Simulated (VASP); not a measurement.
A periodic (001) film of ZnSe (zinc blende) under uniaxial in-plane strain, normal axis and ions relaxed with PBEsol. Gaps from mBJ in VASP (PAW), over mesh and path in the film cell's folded zone.

| strain (%) | gap (eV) |
|---|---|
| -1 | 2.799 |
| +1 | 2.788 |

Question: Take the line through the two rows and predict the gap at +2 %.

Answer: The slope is -0.006 eV per cent, which gives 2.793 + (-0.006)(+2) = 2.78 eV. The run gave 2.75 eV, -0.03 eV from the line. The line misses because the two rows lie on either side of a maximum in the gap, so its small slope is not the gap's response to strain. Uniaxial strain of either sign splits the degenerate valence-band top, and here the gap falls both ways: to 2.758 eV at 2 % compression and 2.749 eV at 2 % tension.

The compound is ZnSe in the zinc blende structure.
